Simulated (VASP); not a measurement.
```
BaCd2Sb2
1.0
    4.83140     0.00000     0.00000
   -2.41570     4.18412     0.00000
    0.00000     0.00000     8.15887
Ba Cd Sb
1 2 2
Direct
  0.00000   0.00000   0.00000
  0.66667   0.33333   0.63284
  0.33333   0.66667   0.36716
  0.66667   0.33333   0.26539
  0.33333   0.66667   0.73461
```

The numbers are results of PBE GGA with spin-orbit coupling, VASP's PBE PAW potentials (set 64) (plane waves; VASP), not measurements. Settings: 400 eV cut-off, 7×7×4 Γ-centred mesh, first-order Methfessel-Paxton smearing of 0.10 eV, potentials Ba_sv Cd Sb.

Q: Give the force on each atom (eV/Å).

A: 
| atom | Fx | Fy | Fz |
|---|---|---|---|
| Ba1 | 0.000 | 0.000 | 0.000 |
| Cd2 | 0.000 | 0.000 | 0.006 |
| Cd3 | 0.000 | 0.000 | -0.006 |
| Sb4 | 0.000 | 0.000 | -0.101 |
| Sb5 | 0.000 | 0.000 | 0.101 |

Q: Give the stress tensor in GPa (positive for a compressed cell).

A: 
```
0.70  0.00  0.00
0.00  0.70  0.00
0.00  0.00  0.29
```
The pressure is its mean diagonal, 0.56 GPa.

The structure comes from a computed database's BaCd2Sb2 entry (P-3m1); how it stands against other phases isn't given here. The cell was not relaxed at this level. The run is one of a series of settings (GGA_COMPAT = .FALSE., LSORBIT = .TRUE., MAGMOM = 0 0 0 0 0 0 0 0 0 0 0 0 0 0 0, program vasp_ncl against the base run), some of them coarse on purpose.
